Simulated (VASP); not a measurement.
CdO (rock salt), at 0.96 of the tabulated volume:

```xyz
2
Lattice="0.0000 2.3182 2.3182 2.3182 0.0000 2.3182 2.3182 2.3182 0.0000" Properties=species:S:1:pos:R:3 pbc="T T T"
Cd     0.0000     0.0000     0.0000
O      2.3182     2.3182     2.3182
```

The lowest empty band near Γ, direction [100], from mBJ (TB09) with spin-orbit coupling in VASP (PAW); its two spin partners are averaged. The gap over the points computed is 1.49 eV, and the next band on that side lies 15.70 eV away at the edge.

Run with 520 eV cut-off, 11×11×11 Γ-centred mesh, Gaussian smearing of 0.050 eV, potentials Cd O.

```
distance from the edge in k (1/Å)  distance in energy (meV)
---------------------------------  ------------------------
0.018                                                   5.0
0.025                                                   9.6
0.035                                                  18.7
0.050                                                  38.0
0.070                                                  73.9
```

Fit E(1 + αE) = ħ²k²/2m* (ħ²/2m0 = 3.810 eV Å²) and predict the row at 0.095 1/Å.

Least squares on the energies gives the electron mass m* = 0.248 m0 and α = 0.23 per eV, and so 134.2 meV. The run gave 134.4 meV, +0.2 meV from the fit.

Left out are points under 3 meV from the edge, since the levels carry 0.1 meV, and points farther than half the way to the next band.

The compound is CdO in the rock salt structure. The cell was not relaxed at this level.
